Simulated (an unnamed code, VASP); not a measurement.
# As: VASP beside the unnamed code, part 2 of 2

Wanted: the spread between two codes on one cell, functional and k mesh. The cell is taken from a series of runs on this material, whose earlier steps may have relaxed, scaled, displaced or heated it; both programs get it as it stands.

VASP 6.6.1 and the unnamed code.

So far: Starting point; VASP: zone-centre phonons, PBE, pair 1; the unnamed code: zone-centre phonons, PBE, pair 1; Side by side.

**5. The unnamed code: zone-centre phonons, PBE, pair 2**

Level of this step: the unnamed code beside VASP: Kohn-Sham DFT, plane waves, PBE (unnamed code).

Second derivatives magnify differences that forces hide, and they need a tight electronic threshold.

The cell is taken from a series of runs on this material, whose earlier steps may have relaxed, scaled, displaced or heated it; both programs get it as it stands.

input.yaml reads:

```yaml
crystal:
  lattice:
    - [3.60623874, 0.0, 0.0]
    - [-1.80311937, 3.0606324737, 0.0]
    - [0.0, 0.0, 26.58]
  atoms:
    - { symbol: As, position: [0.3325995706, 0.6651991412, 0.4025656347] }
    - { symbol: As, position: [0.6674004294, 0.3348008588, 0.349879813] }
  periodic: [true, true, false]
kpoints:
  mp_grid: { grid: [9, 9, 1] }
hamiltonian:
  xc: pbe
  pseudopotentials: { kind: paw, paw: { folder: soft_1 } }
scf:
  occupations: { method: fixed }
output:
  eigenvalues: true
phonons:
  method: dfpt
```

On the command line:

```console
$ dft run input.yaml --threads 4 --pin off --max-ram 16384MiB --backend cpu --events-out ev --progress --plain --runs-dir out
```

Numbers of over 12 decimals in the logs are rounded to 6 here.

The program printed:

```text
[...]
Crystal: 2 atoms, lattice volume = 293.373 Å³
Basis set: ecut = 420 eV, 5661 PW (Γ), exchange–correlation on 60×60×360 points (8 copies of the dense FFT grid, shifted against one another)
Bands: 19, of which v1, the nominal top of the filled ones, is band 15 counted from 1 (14 counted from 0)
Symmetry: 4 space group operations
[...]
k-point 24: bands = [... 11 lower, -13.5731, -8.6398, -8.5736, -6.1516, -2.3639, -2.1517, -0.2517, 1.6081]
  ° read free of the cell's end (the report's vacuum.weakly_bound_levels)
[...]
ASR residual: 1.204e-4 → 0.000e0 eV/Å²; symmetrization residual: 5.491e-6 eV/Å²
[...]
ASR residual per site (eV/Å²): 1.18e-4 1.20e-4
  Γ frequencies (cm⁻¹): 0.00 0.00 0.00 236.95 240.82 306.54
[...]
[key lines of the parts left out:]
SCF converged after 8 iterations
Free energy (F): -9712.272259 eV
Fermi energy:    -5.154974 eV
```

Elapsed: 20 s, on 4 threads of Intel Xeon Platinum 8488C (Sapphire Rapids), shared host; peak memory 1 GiB.

**6. VASP: zone-centre phonons, PBE, pair 2**

The same cell, functional and mesh now go to VASP, with its own data sets.

INCAR reads:

```
SYSTEM = As
PREC = Accurate
ENCUT = 500
EDIFF = 1E-08
NELM = 120
ISMEAR = 0
SIGMA = 0.01
LREAL = .FALSE.
ALGO = Normal
GGA = PE
NBANDS = 11
LORBIT = 11
LWAVE = .FALSE.
LCHARG = .FALSE.
ISIF = 2
IBRION = 8
LASPH = .TRUE.
GGA_COMPAT = .FALSE.
EFERMI = MIDGAP
NELMDL = -8
KPAR = 2
```

POSCAR reads:

```
As
1.0
    3.6062387400      0.0000000000      0.0000000000
   -1.8031193700      3.0606324737      0.0000000000
    0.0000000000      0.0000000000     26.5800000000
As
2
Direct
    0.3325995706      0.6651991412      0.4025656347
    0.6674004294      0.3348008588      0.3498798130
```

KPOINTS reads:

```
Automatic mesh
0
Gamma
9 9 1
0 0 0
```

The projector-augmented-wave data sets are As (PBE family, release 64).

On the command line:

```console
$ mpirun -np 2 vasp_std
```

The program printed:

```text
[... set-up lines as in an earlier step ...]
 entering main loop
       N       E                     dE             d eps       ncg     rms          rms(c)
DAV:   1     0.627577511312E+02    0.62758E+02   -0.27375E+03   550   0.559E+02
DAV:   2    -0.293811585268E+01   -0.65696E+02   -0.59918E+02   846   0.906E+01
DAV:   3    -0.931644632176E+01   -0.63783E+01   -0.63646E+01   850   0.397E+01
DAV:   4    -0.938666295638E+01   -0.70217E-01   -0.70200E-01   786   0.486E+00
[...]
DAV:  24    -0.932286665262E+01   -0.61926E-07   -0.17416E-10   669   0.565E-05    0.946E-06
DAV:  25    -0.932286666580E+01   -0.13174E-07    0.43555E-10   626   0.217E-05    0.386E-06
DAV:  26    -0.932286667089E+01   -0.50904E-08    0.47493E-10   522   0.125E-05
   1 F= -.93228667E+01 E0= -.93228667E+01  d E =0.000000E+00
 Linear response reoptimize wavefunctions to high precision
DAV:   1    -0.932286667140E+01   -0.51239E-09    0.50413E-10   719   0.401E-06
DAV:   2    -0.932286667138E+01    0.18645E-10    0.50469E-10   420   0.452E-07
 Linear response DOF=           3
 Linear response progress:
[...]
RMM:   9    -0.372887071855E-01   -0.24357E-07   -0.18193E-10  1046   0.570E-05    0.769E-06
RMM:  10    -0.372886869608E-01    0.20225E-07   -0.14231E-10  1072   0.197E-05    0.197E-06
RMM:  11    -0.372886902401E-01   -0.32793E-08   -0.21478E-10  1024   0.557E-06    0.457E-07
 first order change of Fermi-energy  -0.89828E+00
 force on displaced ion       1 direction 2 :   0.000  -8.166   0.189
 Linear response progress:
  Degree of freedom:   3/  3
       N       E                     dE             d eps       ncg     rms          rms(c)
RMM:   1    -0.679600869505E-01   -0.67960E-01    0.44350E-02  1255   0.108E+00
RMM:   2    -0.665733849765E-01    0.13867E-02   -0.19623E-03   932   0.253E-01    0.891E-02
RMM:   3    -0.661094901259E-01    0.46389E-03   -0.22948E-04   998   0.741E-02    0.531E-02
RMM:   4    -0.657793817708E-01    0.33011E-03   -0.26517E-04  1031   0.731E-02    0.149E-02
[...]
RMM:  13    -0.658561298500E-01   -0.30974E-06   -0.45077E-08  1129   0.332E-04    0.345E-05
RMM:  14    -0.658561451776E-01   -0.15328E-07   -0.21659E-09  1090   0.492E-05    0.244E-05
RMM:  15    -0.658561510215E-01   -0.58440E-08   -0.32023E-09  1121   0.899E-05    0.183E-05
 first order change of Fermi-energy   0.31766E+01
 force on displaced ion       1 direction 3 :  -0.000   0.186 -13.236
 Linear response finished
```

OUTCAR, selected parts (step 6):

```text
  Total        0.2172466      0.8358645      0.1196305      0.0000000     -0.0029885      0.0000000
  in kB        1.1864321      4.5648427      0.6533291      0.0000000     -0.0163209      0.0000000
  external PRESSURE =       2.1348679 kB  Pullay stress =       0.0000000 kB

 POSITION                                       TOTAL-FORCE (eV/Angst)
 -----------------------------------------------------------------------------------
      0.00000      2.03593     10.70019        -0.000000     -0.002069      0.086913
      1.80312      1.02470      9.29981         0.000000      0.002069     -0.086913
 -----------------------------------------------------------------------------------
    total drift:                               -0.000000      0.000000     -0.000001

[... 1 part as in an earlier step ...]

[... 1 further part left out ...]
```

**7. Differences**

What differs besides the data sets and the points named for the pairs above, as far as they apply: the data sets hold 30 valence electrons in the unnamed code (on its PAW soft_1 files) and 10 in VASP. Total energies have different zeros and are not compared.

The two programs side by side:

| quantity | unnamed code | VASP | difference |
| --- | --- | --- | --- |
| optical mode 1 (cm⁻¹) | 236.9 | 239.5 | -1.08 % |
| optical mode 2 (cm⁻¹) | 240.8 | 243.4 | -1.04 % |
| optical mode 3 (cm⁻¹) | 306.5 | 310.1 | -1.13 % |

Modes are paired by rising frequency, not by their patterns, so a pair may set unlike modes beside each other; they are those without the splitting of longitudinal modes. Where the cell holds vacuum, a pressure given here is an average over it and none of the material.

**8. The unnamed code: zone-centre phonons, PBE, pair 3**

Second derivatives magnify differences that forces hide, and they need a tight electronic threshold.

The cell is taken from a series of runs on this material, whose earlier steps may have relaxed, scaled, displaced or heated it; both programs get it as it stands.

input.yaml, the sections that differ from step 5:

```yaml
crystal:
  lattice:
    - [3.5701763526, 0.0, 0.0]
    - [-1.7850881763, 3.1230943609, 0.0]
    - [0.0, 0.0, 26.58]
  atoms:
    - { symbol: As, position: [0.3336683805, 0.667336761, 0.4024743429] }
    - { symbol: As, position: [0.6663316195, 0.332663239, 0.3499711048] }
  periodic: [true, true, false]
# kpoints, hamiltonian, scf, output, phonons: as in step 5
```

On the command line:

```console
$ dft run input.yaml --threads 4 --pin off --max-ram 16384MiB --backend cpu --events-out ev --progress --plain --runs-dir out
```

The program printed:

```text
[...]
Crystal: 2 atoms, lattice volume = 296.367 Å³
Basis set: ecut = 420 eV, 5707 PW (Γ), exchange–correlation on 60×60×360 points (8 copies of the dense FFT grid, shifted against one another)
Bands: 19, of which v1, the nominal top of the filled ones, is band 15 counted from 1 (14 counted from 0)
Symmetry: 4 space group operations
[...]
k-point 24: bands = [... 11 lower, -13.6003, -8.6608, -8.5493, -6.1260, -2.3627, -2.2059, -0.5264, 1.6469]
  ° read free of the cell's end (the report's vacuum.weakly_bound_levels)
[...]
ASR residual: 1.249e-4 → 0.000e0 eV/Å²; symmetrization residual: 2.603e-6 eV/Å²
[...]
ASR residual per site (eV/Å²): 1.25e-4 1.24e-4
  Γ frequencies (cm⁻¹): 0.00 0.00 0.00 236.31 238.35 304.60
[...]
[key lines of the parts left out:]
SCF converged after 8 iterations
Free energy (F): -9712.277997 eV
Fermi energy:    -5.263368 eV
```

Wall time 17 s (4 threads of Intel Xeon Platinum 8488C (Sapphire Rapids), shared host); peak memory 1 GiB.

**9. VASP: zone-centre phonons, PBE, pair 3**

The same cell, functional and mesh now go to VASP, with its own data sets.

INCAR is that of step 6.

POSCAR reads:

```
As
1.0
    3.5701763526      0.0000000000      0.0000000000
   -1.7850881763      3.1230943609      0.0000000000
    0.0000000000      0.0000000000     26.5800000000
As
2
Direct
    0.3336683805      0.6673367610      0.4024743429
    0.6663316195      0.3326632390      0.3499711048
```

KPOINTS is that of step 6.

On the command line:

```console
$ mpirun -np 2 vasp_std
```

The program printed:

```text
[... set-up lines as in an earlier step ...]
 entering main loop
       N       E                     dE             d eps       ncg     rms          rms(c)
DAV:   1     0.646035435189E+02    0.64604E+02   -0.26696E+03   550   0.556E+02
DAV:   2    -0.238410936880E+01   -0.66988E+02   -0.59388E+02   855   0.933E+01
DAV:   3    -0.931476075385E+01   -0.69307E+01   -0.69155E+01   831   0.410E+01
DAV:   4    -0.939095093074E+01   -0.76190E-01   -0.76161E-01   781   0.524E+00
[...]
DAV:  24    -0.932893707617E+01   -0.56745E-07   -0.11009E-10   686   0.550E-05    0.892E-06
DAV:  25    -0.932893708688E+01   -0.10712E-07    0.46867E-10   595   0.191E-05    0.511E-06
DAV:  26    -0.932893709158E+01   -0.47030E-08    0.51050E-10   523   0.115E-05
   1 F= -.93289371E+01 E0= -.93289371E+01  d E =0.000000E+00
 Linear response reoptimize wavefunctions to high precision
DAV:   1    -0.932893709183E+01   -0.25113E-09    0.52235E-10   676   0.326E-06
DAV:   2    -0.932893709183E+01    0.90949E-12    0.52739E-10   413   0.559E-07
 Linear response DOF=           3
 Linear response progress:
[...]
RMM:   9    -0.376282681366E-01   -0.24090E-07   -0.58903E-10  1044   0.516E-05    0.840E-06
RMM:  10    -0.376282449229E-01    0.23214E-07   -0.28420E-10  1075   0.223E-05    0.209E-06
RMM:  11    -0.376282478764E-01   -0.29535E-08   -0.21204E-10  1005   0.613E-06    0.625E-07
 first order change of Fermi-energy   0.12952E+01
 force on displaced ion       1 direction 2 :   0.000  -7.859  -0.088
 Linear response progress:
  Degree of freedom:   3/  3
       N       E                     dE             d eps       ncg     rms          rms(c)
RMM:   1    -0.676991437148E-01   -0.67699E-01    0.43408E-02  1245   0.107E+00
RMM:   2    -0.662385209198E-01    0.14606E-02   -0.19729E-03   932   0.255E-01    0.884E-02
RMM:   3    -0.657736546206E-01    0.46487E-03   -0.23088E-04   998   0.744E-02    0.526E-02
RMM:   4    -0.654408084134E-01    0.33285E-03   -0.26650E-04  1031   0.732E-02    0.148E-02
[...]
RMM:  15    -0.655164971136E-01   -0.32145E-07   -0.14613E-08  1122   0.990E-05    0.189E-05
RMM:  16    -0.655165622698E-01   -0.65156E-07   -0.26780E-08  1107   0.212E-05    0.689E-06
RMM:  17    -0.655165599153E-01    0.23545E-08   -0.21377E-08  1108   0.256E-05    0.277E-06
 first order change of Fermi-energy   0.31178E+01
 force on displaced ion       1 direction 3 :  -0.000  -0.091 -13.068
 Linear response finished
```

Hardware: 2 MPI ranks of Intel Xeon Platinum 8259CL at 2.50GHz (Skylake/Cascade Lake), shared host.

OUTCAR, selected parts (step 9):

```text
  Total        0.4498012      0.1372086      0.1163149      0.0000000      0.0014580      0.0000000
  in kB        2.4316520      0.7417576      0.6288051      0.0000000      0.0078819      0.0000000
  external PRESSURE =       1.2674049 kB  Pullay stress =       0.0000000 kB

 POSITION                                       TOTAL-FORCE (eV/Angst)
 -----------------------------------------------------------------------------------
      0.00000      2.08416     10.69777         0.000000      0.001116      0.084816
      1.78509      1.03894      9.30223        -0.000000     -0.001116     -0.084816
 -----------------------------------------------------------------------------------
    total drift:                               -0.000000     -0.000000     -0.000000

[... 1 part as in an earlier step ...]

[... 1 further part left out ...]
```

**10. Side by side**

What differs besides the data sets and the points named for the pairs above, as far as they apply: the data sets hold 30 valence electrons in the unnamed code (on its PAW soft_1 files) and 10 in VASP. Total energies have different zeros and are not compared.

The two programs side by side:

| quantity | unnamed code | VASP | difference |
| --- | --- | --- | --- |
| optical mode 1 (cm⁻¹) | 236.3 | 238.8 | -1.06 % |
| optical mode 2 (cm⁻¹) | 238.3 | 241.0 | -1.08 % |
| optical mode 3 (cm⁻¹) | 304.6 | 308.0 | -1.11 % |

Modes are paired by rising frequency, not by their patterns, so a pair may set unlike modes beside each other; they are those without the splitting of longitudinal modes. Where the cell holds vacuum, a pressure given here is an average over it and none of the material.

**11. Summary of results**

| Property | Result |
| --- | --- |
| r.m.s. difference of the optical zone-centre modes, each program's sorted by frequency (zone-centre phonons, PBE, pair 1) | 2.9 cm⁻¹ |
| difference in optical mode 3 (zone-centre phonons, PBE, pair 1) | -1.1 % |
| r.m.s. difference of the optical zone-centre modes, each program's sorted by frequency (zone-centre phonons, PBE, pair 2) | 2.9 cm⁻¹ |
| difference in optical mode 3 (zone-centre phonons, PBE, pair 2) | -1.1 % |
| r.m.s. difference of the optical zone-centre modes, each program's sorted by frequency (zone-centre phonons, PBE, pair 3) | 2.9 cm⁻¹ |
| difference in optical mode 3 (zone-centre phonons, PBE, pair 3) | -1.1 % |

What this shows: The r.m.s. difference of the optical zone-centre modes, each program's sorted by frequency is 2.9 cm⁻¹ (zone-centre phonons, PBE, pair 1). The data sets hold unlike numbers of valence electrons (30 in the unnamed code and 10 in VASP), so part of the differences may come from the potentials. Among the rows given in per cent, the largest difference of the zone-centre phonons, PBE, pair 1 pair is in optical mode 3, -1.1 %. Among the rows given in per cent, the largest difference of the zone-centre phonons, PBE, pair 2 pair is in optical mode 3, -1.1 %. Among the rows given in per cent, the largest difference of the zone-centre phonons, PBE, pair 3 pair is in optical mode 3, -1.1 %. 2 further pairs of this series are not shown here. Such differences can come from data sets, numerical settings and the points named under the comparisons, not from the functional's error against experiment.

[Lines on the potential files, build, host, timing and source positions are cut from VASP's logs without a mark.]

[Logs are printed without paths, hosts, clocks, repeated set-up lines and the standing remarks that a program may print on its own settings, such as how far it seeks lower states.]

[Hosts, paths, dates, database ids (printed as entryN), source tags and the programs' standing remarks are cut or masked in the printed files.]

[VASP runs that did not converge can be left out without a line of their own.]
